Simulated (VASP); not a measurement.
A convergence study with VASP on KZnF3 (cubic perovskite): a few settings are varied, all else stays as given below, so the limit is that of these other settings. The cell's lengths are 1 % over those of the tabulated start and one atom is moved, so it is off equilibrium.

```xyz
5
Lattice="4.0905 0.0000 0.0000 0.0000 4.0905 0.0000 0.0000 0.0000 4.0905" Properties=species:S:1:pos:R:3 pbc="T T T"
K      0.0000     0.0000     0.0000
Zn     2.0452     2.0452     2.0452
F      2.0452     0.0000     2.0452
F      0.0000     2.0452     2.0452
F      2.1059     2.0452     0.0000
```

Method: PBE GGA, VASP's PBE PAW potentials (set 64) (plane waves; VASP). The last row used: 700 eV cut-off, 4×4×4 Γ-centred mesh, Gaussian smearing of 0.050 eV, potentials K_sv Zn F.

| setting | E (eV/atom) | pressure (GPa) | largest force (eV/Å) | electronic steps |
|---|---|---|---|---|
| ALGO = Normal, EDIFF = 1E-2 | -4.0646 | -0.01 | 0.114 | 11 |
| ALGO = Normal, EDIFF = 1E-3 | -4.0647 | 2.98 | 0.113 | 12 |
| ALGO = Normal, EDIFF = 1E-4 | -4.0647 | 1.61 | 0.113 | 13 |
| ALGO = Normal, EDIFF = 1E-5 | -4.0647 | 2.00 | 0.114 | 15 |
| ALGO = Normal, EDIFF = 1E-6 | -4.0647 | 2.07 | 0.114 | 16 |
| ALGO = Normal, EDIFF = 1E-8 | -4.0647 | 2.17 | 0.114 | 19 |
| ALGO = Normal, EDIFF = 1E-9 | -4.0647 | 2.18 | 0.114 | 23 |
| ALGO = Fast, EDIFF = 1E-2 | -4.0643 | 5.04 | 0.102 | 9 |
| ALGO = Fast, EDIFF = 1E-3 | -4.0646 | 1.47 | 0.115 | 11 |
| ALGO = Fast, EDIFF = 1E-4 | -4.0647 | 2.17 | 0.115 | 13 |
| ALGO = Fast, EDIFF = 1E-5 | -4.0647 | 2.10 | 0.114 | 16 |
| ALGO = Fast, EDIFF = 1E-6 | -4.0647 | 2.20 | 0.114 | 19 |
| ALGO = Fast, EDIFF = 1E-7 | -4.0647 | 2.16 | 0.114 | 24 |
| ALGO = Fast, EDIFF = 1E-8 | -4.0647 | 2.18 | 0.114 | 30 |
| ALGO = Fast, EDIFF = 1E-9 | -4.0647 | 2.18 | 0.114 | 45 |
| ALGO = All, EDIFF = 1E-2 | -4.0645 | 2.13 | 0.113 | 11 |
| ALGO = All, EDIFF = 1E-3 | -4.0646 | 2.31 | 0.116 | 12 |
| ALGO = All, EDIFF = 1E-4 | -4.0647 | 2.40 | 0.113 | 14 |
| ALGO = All, EDIFF = 1E-5 | -4.0647 | 2.17 | 0.114 | 17 |
| ALGO = All, EDIFF = 1E-6 | -4.0647 | 2.20 | 0.114 | 20 |
| ALGO = All, EDIFF = 1E-7 | -4.0647 | 2.18 | 0.114 | 23 |
| ALGO = All, EDIFF = 1E-8 | -4.0647 | 2.18 | 0.114 | 29 |
| ALGO = All, EDIFF = 1E-9 | -4.0647 | 2.18 | 0.114 | 33 |

Left out are rungs that failed or repeat a setting and relaxations that didn't move; long series are thinned to 24 rows.

The compound is KZnF3 in the cubic perovskite structure. The cell was not relaxed at this level, it is distorted from the ideal structure.
